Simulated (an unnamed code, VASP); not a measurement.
# Cross-check of C ((3,3) C nanotube) between VASP and the unnamed code

Aim: how closely do two programs agree when they are given the same cell, functional and k mesh? The structure shown is the end of the unnamed-code relaxation below.

Main program and level: unnamed code; plane waves, with VASP 6.6.1 beside it; PBE.

## 1. The starting structure

The cell holds 12 atoms: 12 C. Cell: a = 10.868 Å, b = 10.806 Å, c = 2.466 Å, α = 90.0°, β = 90.0°, γ = 90.0°. Vacuum lies along a and b. The structure's axis is c.

As a file:

```cif
data_structure
_symmetry_space_group_name_H-M 'P 1'
_symmetry_Int_Tables_number 1
_cell_length_a 10.8680
_cell_length_b 10.8060
_cell_length_c 2.4665
_cell_angle_alpha 90.000
_cell_angle_beta 90.000
_cell_angle_gamma 90.000
_cell_volume 289.66
loop_
_atom_site_label
_atom_site_type_symbol
_atom_site_fract_x
_atom_site_fract_y
_atom_site_fract_z
_atom_site_occupancy
C1 C 0.64827 0.62532 0.00000 1
C2 C 0.69351 0.50008 0.00000 1
C3 C 0.30649 0.49992 0.50000 1
C4 C 0.35173 0.37468 0.50000 1
C5 C 0.46630 0.69176 0.50000 1
C6 C 0.59681 0.66874 0.50000 1
C7 C 0.59679 0.33141 0.50000 1
C8 C 0.68187 0.43355 0.50000 1
C9 C 0.31813 0.56645 0.00000 1
C10 C 0.40321 0.66859 0.00000 1
C11 C 0.40319 0.33126 0.00000 1
C12 C 0.53370 0.30824 0.00000 1
```

## 2. The unnamed code: relaxation, PBE

The unnamed code runs on its default PAW (the set named soft_2) files.

This run makes the geometry at which the two programs are then compared.

Input file input.yaml:

```yaml
crystal:
  lattice:
    - [10.868, 0.0, 0.0]
    - [0.0, 10.806, 0.0]
    - [0.0, 0.0, 2.4595121467]
  atoms:
    - { symbol: C, position: [0.643369038, 0.621000301, 0.0] }
    - { symbol: C, position: [0.687154982, 0.500009175, 0.0] }
    - { symbol: C, position: [0.31284505, 0.500009175, 0.5] }
    - { symbol: C, position: [0.356630994, 0.379018048, 0.5] }
    - { symbol: C, position: [0.467500897, 0.685378334, 0.5] }
    - { symbol: C, position: [0.593577499, 0.663020078, 0.5] }
    - { symbol: C, position: [0.593577499, 0.336998271, 0.5] }
    - { symbol: C, position: [0.675868157, 0.435631141, 0.5] }
    - { symbol: C, position: [0.324131875, 0.564387208, 0.0] }
    - { symbol: C, position: [0.406422533, 0.663020078, 0.0] }
    - { symbol: C, position: [0.406422533, 0.336998271, 0.0] }
    - { symbol: C, position: [0.532499135, 0.314640015, 0.0] }
kpoints:
  mp_grid: { grid: [1, 1, 33] }
scf:
  occupations: { method: fermi_dirac, width: 0.05 }
hamiltonian:
  xc: pbe
relax:
  cell: { fix: [a, b, alpha, beta, gamma] }
  max_steps: 60
```

On the command line:

```bash
$ dft run input.yaml --threads 16 --pin off --max-ram 61440MiB --backend cuda --events-out ev --progress --plain --runs-dir out --max-vram 78GiB
```

Numbers of over 12 decimals in the logs are rounded to 6 here.

Output:

```text
Engine: dft, aarch64-unknown-linux-gnu
Pseudopotentials: kind: paw
Pseudopotential: C, paw, valence charge 4, recommended cutoff 420 eV (normal), C.paw
Functional definition: PBE
  parameter kappa = 0.804
  parameter beta = 0.066725
  exchange = pbe_x(kappa = kappa, mu = beta*pi^2/3)
  correlation = pbe_c(beta = beta)
concurrent solve slots: 9 of 16 are kept, ahead of what memory takes: no pass of the eigensolver takes more rounds on 9
[...]
Crystal: 12 atoms, lattice volume = 288.844 Å³
Basis set: ecut = 420 eV, 5637 PW (Γ), exchange–correlation on 150×150×36 points (8 copies of the dense FFT grid, shifted against one another)
Bands: 36, of which v1, the nominal top of the filled ones, is band 24 counted from 1 (23 counted from 0)
Symmetry: 4 space group operations
Space group: P21/m (ITA 11), of the structure as read, at distance tolerance 6.6e-5 Å
k-points: 17 of 33
Non-local potential: C, projectors of the file, l = 0: 2, l = 1: 2, l = 2: 1
PAW form: soft (Blöchl's): semilocal exchange-correlation on the pseudo side does not see the compensation charge
PAW one-centre angular grid: C, 110 points (default); XC on 64 Gauss nodes
Initial density: superposition of atomic densities (neutral atoms: chi_scale 0, normalization atom), corrected by the library's trained network
Initial wavefunctions: pseudopotential atomic-orbital guess
[...]
Functional: x = pbe(κ = 0.804, μ = 0.219515), c = pbe(β = 0.066725)
SCF iter   1: F=—  HF=-3005.117300 eV  |F-HF|=—  |Δ(HF+E_count)|=         —  Δρ=6.24e-3  dr2=6.55e-2  ethr=1.77e-3  ⟨swp⟩=12.7  Hψ=4230  notcnv=0  defer=43
preconditioner: auto → LDOS  [insulator: Δε(μ)=0.149 eV  Ē_g=14.057 eV  σ=0.050 eV  W_gap=0.63  n_scr=36 (ndim 8)  ℏωp=15.1 eV  f_vac=0.617  D(μ)=0.79/eV (n_scr^D=4)  ε∞_Penn≈2.2  β→1.0]
SCF iter   2: F=—  HF=-3005.124089 eV  |F-HF|=—  |Δ(HF+E_count)|=   6.79e-3  Δρ=1.54e-3  dr2=8.15e-3  ethr=1.36e-4  ⟨swp⟩=3.6  Hψ=1383  notcnv=0  defer=69
[...]
SCF iter   7: F=-3005.120788 eV  HF=-3005.120788 eV  |F-HF|=1.07e-8  |Δ(HF+E_count)|=   9.14e-8  Δρ=1.69e-6  dr2=1.70e-8  ethr=2.08e-10  ⟨swp⟩=5.0  Hψ=2188  notcnv=0
SCF 1 converged in 7 iterations: F = -3005.120788 eV  dr2 = 1.70e-8
  greatest PAW one-centre occupation: 0.679 electrons in one spin orbital (limit 2), on the C atom at site 3 (counted from 0), in its partial waves of l = 0
relax step   1: F+E_penalty+E_count = -3005.12078838 eV  Δ(F+E_penalty+E_count) = +0.000e0 eV  max|allowed force component| = 1.030e0 eV/Å  Δτ_max = 0.0000 Å  P = +5.740 GPa  Ω = 288.844 Å³  fix = [a, b, alpha, beta, gamma]  reactions: a +6.817, b +6.801 GPa; gamma -0.012 GPa/rad  (7 SCF iters, dr2 threshold 1.00e-7 eV, accepted)
[...]
relax step   2: F+E_penalty+E_count = -3005.49589860 eV  Δ(F+E_penalty+E_count) = -3.751e-1 eV  max|allowed force component| = 4.769e-1 eV/Å  Δτ_max = 0.0505 Å  P = +1.840 GPa  Ω = 288.884 Å³  energy of the carried Pulay correction = -5.018e-5 eV  fix = [a, b, alpha, beta, gamma]  reactions: a +2.075, b +2.053 GPa; gamma -0.011 GPa/rad  (6 SCF iters, dr2 threshold 1.20e-6 eV, accepted)
[...]
relax step   3: F+E_penalty+E_count = -3005.53990361 eV  Δ(F+E_penalty+E_count) = -4.401e-2 eV  max|allowed force component| = 1.823e-1 eV/Å  Δτ_max = 0.0194 Å  P = +0.138 GPa  Ω = 289.574 Å³  energy of the carried Pulay correction = -9.094e-4 eV  fix = [a, b, alpha, beta, gamma]  reactions: a +0.195, b +0.171 GPa; gamma -0.008 GPa/rad  (6 SCF iters, dr2 threshold 1.20e-6 eV, accepted)
[...]
relax step   4: F+E_penalty+E_count = -3005.54198313 eV  Δ(F+E_penalty+E_count) = -2.080e-3 eV  max|allowed force component| = 8.869e-3 eV/Å  Δτ_max = 0.0027 Å  P = -0.038 GPa  Ω = 289.737 Å³  energy of the carried Pulay correction = -1.113e-3 eV  fix = [a, b, alpha, beta, gamma]  reactions: a -0.004, b -0.029 GPa; gamma -0.009 GPa/rad  (4 SCF iters, dr2 threshold 1.20e-6 eV, accepted)
[...]
relax step   5: F+E_penalty+E_count = -3005.54209382 eV  Δ(F+E_penalty+E_count) = -1.107e-4 eV  max|allowed force component| = 1.109e-3 eV/Å  Δτ_max = 0.0004 Å  P = -0.009 GPa  Ω = 289.663 Å³  energy of the carried Pulay correction = -1.020e-3 eV  fix = [a, b, alpha, beta, gamma]  reactions: a -0.012, b -0.034 GPa; gamma -0.010 GPa/rad  (5 SCF iters, dr2 threshold 1.61e-8 eV, accepted)
[...]
relax step   6: F+E_penalty+E_count = -3005.54313848 eV  Δ(F+E_penalty+E_count) = -1.045e-3 eV  max|allowed force component| = 1.076e-3 eV/Å  Δτ_max = 0.0000 Å  P = -0.000 GPa  Ω = 289.663 Å³  fix = [a, b, alpha, beta, gamma]  reactions: a +0.002, b -0.023 GPa; gamma -0.008 GPa/rad  stress off target by 2.08e-2 GPa on what of the cell is left free  SCF on the basis re-selected at this cell (its energy is not comparable with the rows above)  (5 SCF iters)
[...]
SCF converged after 5 iterations
Free energy (F): -3005.543138 eV
Harris-Foulkes:  -3005.543138 eV  (|F-HF|=6.68e-11)
Internal energy: -3005.539400 eV  (E = F + TS)
E sigma→0 (E₀):  -3005.541269 eV
Entropy (-TS):   -0.003739 eV (-0.312 meV/atom)
Fermi energy:    -0.001003 eV
--- Per-component energies (eV) ---
  E_band       = -450.309513
  E_kinetic    = 1085.987881
  E_local      = -9903.665903  (includes V_loc(G=0)·N_el)
  E_nonlocal   = 326.383746
  E_hartree    = 4415.622265
  E_xc         = -573.292097
  E_vxc        = -709.631111  (∫ρ·V_xc dr)
  E_paw        = -1191.314147  (= ΣΔE_a)
  E_vpaw       = -80.628688  (= ΣTr[D̂ρ^β])
  E_aug_tail   = 0.000090  (compensation charges beyond the density's cutoff)
  E_ewald      = 2834.738765
  E_smearing   = -0.003739  (= −TS)
  E_closure    = 0.000000  (closes the sum)
  Σ components = -3005.543138   (vs F -3005.543138, Δ=0.00e0)
--- Forces (eV/Å), atoms counted from 1 ---
  atom   1  C     -0.00005232    -0.00047025     0.00000000
  atom   2  C     -0.00048379     0.00080004     0.00000000
  atom   3  C      0.00048379    -0.00080004     0.00000000
  atom   4  C      0.00005232     0.00047025     0.00000000
  atom   5  C      0.00070309    -0.00073339     0.00000000
  atom   6  C     -0.00054099     0.00026283     0.00000000
  atom   7  C      0.00053385     0.00006216     0.00000000
  atom   8  C     -0.00107630    -0.00043036     0.00000000
  atom   9  C      0.00107630     0.00043036     0.00000000
  atom  10  C     -0.00053385    -0.00006216     0.00000000
  atom  11  C      0.00054099    -0.00026283     0.00000000
  atom  12  C     -0.00070309     0.00073339     0.00000000
  max |Σ_I F_I| component: 4.34e-19 eV/Å
--- Stress (GPa, compression-positive) ---
        0.001877       0.007870       0.000000
        0.007870      -0.022788       0.000000
        0.000000       0.000000       0.020766
  P = ⅓ Tr σ = -0.0000 GPa (-0.000 kbar)
--- Band table (eV; the first three rows and the last of 17) ---
  k-point 0: bands = [... 20 lower, -3.9496, -3.5126, -3.2288, -1.4713, 1.1212, 3.0802, 3.3682, 3.3967, ... 8 higher]
  k-point 1: bands = [... 20 lower, -3.9333, -3.5373, -3.2965, -1.4544, 1.1238, 3.1022, 3.3832, 3.3991, ... 8 higher]
  k-point 2: bands = [... 20 lower, -3.8847, -3.6116, -3.4932, -1.4038, 1.1274, 3.1675, 3.4005, 3.4258, ... 8 higher]
  k-point 16: bands = [... 20 lower, -2.8049, -2.8034, -2.4642, -2.4626, 0.8743, 0.8754, 1.0796, 1.0801, ... 8 higher]
--- Relaxed structure (5 steps of the walk, 5 accepted, 1 SCFs on fresh bases) ---
  F+E_penalty+E_count = -3005.54313848 eV   max|allowed force component| = 1.076e-3 eV/Å   (the final SCF, on the basis selected at the relaxed cell)
  cell:  # Å, volume = 289.6627 Å³
    - [10.868, 0, 0.0]
    - [0, 10.806, 0.0]
    - [0.0, 0.0, 2.466482]
  atoms:
    - { symbol: C, position: [0.648270, 0.625322, 0.0] }
    - { symbol: C, position: [0.693514, 0.500081, 0.0] }
    - { symbol: C, position: [0.306486, 0.499919, 0.500000] }
    - { symbol: C, position: [0.351730, 0.374678, 0.500000] }
    - { symbol: C, position: [0.466301, 0.691757, 0.500000] }
    - { symbol: C, position: [0.596809, 0.668744, 0.500000] }
    - { symbol: C, position: [0.596794, 0.331411, 0.500000] }
    - { symbol: C, position: [0.681871, 0.433552, 0.500000] }
    - { symbol: C, position: [0.318129, 0.566448, 0.0] }
    - { symbol: C, position: [0.403206, 0.668589, 0.0] }
    - { symbol: C, position: [0.403191, 0.331256, 0.0] }
    - { symbol: C, position: [0.533699, 0.308243, 0.0] }
```

Elapsed: 2.5 s, on 1 × NVIDIA GB200 (shared by up to 2 runs) with 16 threads of Arm Neoverse V2, shared host; peak memory 1.1 GiB.

The column dr2 measures how far the density is from self-consistency, as an energy; F and HF (Harris–Foulkes) agree once it is small.

## 3. VASP: single point, PBE

The same cell, functional, mesh and smearing now go to VASP, with its own data sets.

Lines of VASP's logs that name or quote its potential files are left out.

Input file INCAR:

```
SYSTEM = C
PREC = Accurate
ENCUT = 600
EDIFF = 1E-06
NELM = 120
ISMEAR = -1
SIGMA = 0.05
LREAL = .FALSE.
ALGO = Normal
GGA = PE
NBANDS = 36
LORBIT = 11
LWAVE = .FALSE.
LCHARG = .FALSE.
ISIF = 2
LASPH = .TRUE.
GGA_COMPAT = .FALSE.
EFERMI = MIDGAP
KPAR = 2
```

Input file POSCAR:

```
C
1.0
   10.8680000000      0.0000000000      0.0000000000
    0.0000000000     10.8060000000      0.0000000000
    0.0000000000      0.0000000000      2.4664820155
C
12
Direct
    0.6482703349      0.6253215261      0.0000000000
    0.6935142153      0.5000809213      0.0000000000
    0.3064857847      0.4999190787      0.5000000000
    0.3517296651      0.3746784739      0.5000000000
    0.4663011509      0.6917572490      0.5000000000
    0.5968087281      0.6687440848      0.5000000000
    0.5967936041      0.3314105974      0.5000000000
    0.6818707360      0.4335518658      0.5000000000
    0.3181292640      0.5664481342      0.0000000000
    0.4032063959      0.6685894026      0.0000000000
    0.4031912719      0.3312559152      0.0000000000
    0.5336988491      0.3082427510      0.0000000000
```

Input file KPOINTS:

```
Automatic mesh
0
Gamma
1 1 33
0 0 0
```

PAW data sets: C (PBE family, release 64).

On the command line:

```bash
$ mpirun -np 2 vasp_std
```

Output:

```text
[banner, memory and clock lines left out]
running    2 mpi-ranks, on    1 nodes
 distrk:  each k-point on    1 cores,    2 groups
 distr:  one band on    1 cores,    1 groups

 POSCAR found type information on POSCAR C
 POSCAR found :  1 types and      12 ions
 LDA part: xc-table for (Slater+PW92), standard interpolation
 POSCAR, INCAR and KPOINTS ok, starting setup
 FFT: planning ... GRIDC
 FFT: planning ... GRID_SOFT
 FFT: planning ... GRID
 WAVECAR not read
 entering main loop
       N       E                     dE             d eps       ncg     rms          rms(c)
DAV:   1     0.377914753294E+03    0.37791E+03   -0.21433E+04  1224   0.121E+03
DAV:   2    -0.605929512051E+02   -0.43851E+03   -0.41609E+03  1776   0.267E+02
DAV:   3    -0.110581915294E+03   -0.49989E+02   -0.49399E+02  1480   0.944E+01
DAV:   4    -0.111906358494E+03   -0.13244E+01   -0.13208E+01  1564   0.188E+01
DAV:   5    -0.111949771906E+03   -0.43413E-01   -0.43391E-01  1704   0.303E+00    0.149E+01
DAV:   6    -0.106777491435E+03    0.51723E+01   -0.45670E+00  1464   0.937E+00    0.860E+00
DAV:   7    -0.104985521550E+03    0.17920E+01   -0.58759E+00  1488   0.106E+01    0.236E+00
DAV:   8    -0.104975819036E+03    0.97025E-02   -0.36517E-01  1444   0.289E+00    0.377E-01
DAV:   9    -0.104964604919E+03    0.11214E-01   -0.38488E-02  1504   0.904E-01    0.187E-01
DAV:  10    -0.104961813842E+03    0.27911E-02   -0.85119E-03  1532   0.387E-01    0.134E-01
DAV:  11    -0.104961665687E+03    0.14815E-03   -0.95170E-03  1280   0.319E-01    0.745E-02
DAV:  12    -0.104962778328E+03   -0.11126E-02   -0.16429E-03  1320   0.168E-01    0.396E-02
DAV:  13    -0.104964459102E+03   -0.16808E-02   -0.32264E-04  1320   0.810E-02    0.281E-02
DAV:  14    -0.104966970582E+03   -0.25115E-02   -0.55141E-04  1352   0.613E-02    0.272E-02
DAV:  15    -0.104967335735E+03   -0.36515E-03   -0.58305E-05  1428   0.195E-02    0.735E-03
DAV:  16    -0.104967360424E+03   -0.24689E-04   -0.97089E-06  1288   0.121E-02    0.278E-03
DAV:  17    -0.104967363102E+03   -0.26788E-05   -0.64235E-07  1108   0.373E-03    0.772E-04
DAV:  18    -0.104967364246E+03   -0.11433E-05   -0.25617E-07   972   0.216E-03    0.332E-04
DAV:  19    -0.104967365154E+03   -0.90844E-06   -0.10425E-07   880   0.113E-03
   1 F= -.10496737E+03 E0= -.10496550E+03  d E =-.373594E-02
```

Hardware: 2 MPI ranks of AMD EPYC 7R43 (Zen 3), shared host.

[end of part 1 of 2]

[Lines on the potential files, build, host, timing and source positions are cut from VASP's logs without a mark.]

[Logs are printed without paths, hosts, clocks, repeated set-up lines and the standing remarks that a program may print on its own settings, such as how far it seeks lower states.]

[Hosts, paths, dates, database ids (printed as entryN), source tags and the programs' standing remarks are cut or masked in the printed files.]

[VASP runs that did not converge can be left out without a line of their own.]
